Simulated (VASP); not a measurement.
OSZICAR of a VASP run on Mg2Sn (antifluorite):

**OSZICAR**
```
       N       E                     dE             d eps       ncg     rms          rms(c)
DAV:   1     0.787214966906E+02    0.78721E+02   -0.74238E+03   260   0.113E+03
DAV:   2    -0.209535261347E+01   -0.80817E+02   -0.79651E+02   265   0.272E+02
DAV:   3    -0.752327299983E+01   -0.54279E+01   -0.53579E+01   330   0.750E+01
DAV:   4    -0.766266237195E+01   -0.13939E+00   -0.13937E+00   327   0.133E+01
DAV:   5    -0.766672546733E+01   -0.40631E-02   -0.40631E-02   354   0.186E+00    0.316E+00
DAV:   6    -0.740633340088E+01    0.26039E+00   -0.30327E-01   315   0.240E+00    0.177E+00
DAV:   7    -0.734662531549E+01    0.59708E-01   -0.23596E-01   315   0.317E+00    0.496E-01
DAV:   8    -0.734810624982E+01   -0.14809E-02   -0.24547E-02   300   0.198E+00    0.176E-01
DAV:   9    -0.734821462053E+01   -0.10837E-03   -0.51226E-03   325   0.744E-01    0.676E-02
DAV:  10    -0.734806081394E+01    0.15381E-03   -0.42982E-04   280   0.129E-01    0.247E-02
DAV:  11    -0.734806379117E+01   -0.29772E-05   -0.10209E-04   298   0.914E-02    0.147E-02
DAV:  12    -0.734806745925E+01   -0.36681E-05   -0.31337E-05   280   0.268E-02    0.117E-02
DAV:  13    -0.734806678456E+01    0.67469E-06   -0.24132E-06   295   0.133E-02
   1 F= -.73480668E+01 E0= -.73473896E+01  d E =-.135432E-02
```

Task: Which electronic solver shows in the log?

Result: It is blocked Davidson (ALGO = Normal, or the opening steps of other solvers). The INCAR had ALGO = Normal.

Task: Can the final energy be trusted as converged?

Result: Self-consistency was reached. It stopped with EDIFF = 1E-6, NELM = 100 (PBE GGA, plane waves, VASP's PBE PAW potentials (set 64)).

The compound is Mg2Sn in the antifluorite structure. The cell was not relaxed at this level. The k-mesh is coarse (spacing up to 0.32 per Å, 2π included), so the numbers may not be converged in it.
